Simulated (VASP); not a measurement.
A 71-atom supercell of GaN (wurtzite) holds Mg on the Ga site with a neighbouring N vacancy in charge state +1. It is relaxed twice, with the total moment held at 1 and at 3 μB. Method: PBE GGA, VASP's PBE PAW potentials (set 64) (plane waves; VASP). Settings: PREC = Normal, LREAL = Auto, ISYM = 0, NELECT = 281.0, EDIFF = 1E-5, 400 eV cut-off, 1×1×1 Γ-centred mesh, Gaussian smearing of 0.050 eV, potentials Ga N Mg.

The cell is charged, with a uniform compensating background. The supercell is sampled at Γ alone, which is coarse: total energies, pressure and levels can be off, energies of defects by several tenths of an eV.

Task: Which spin state lies lower, and by how much?

Result: The state with 1 μB lies lower, by 1.99 eV.

The cell is a supercell with a defect, built from GaN (wurtzite).
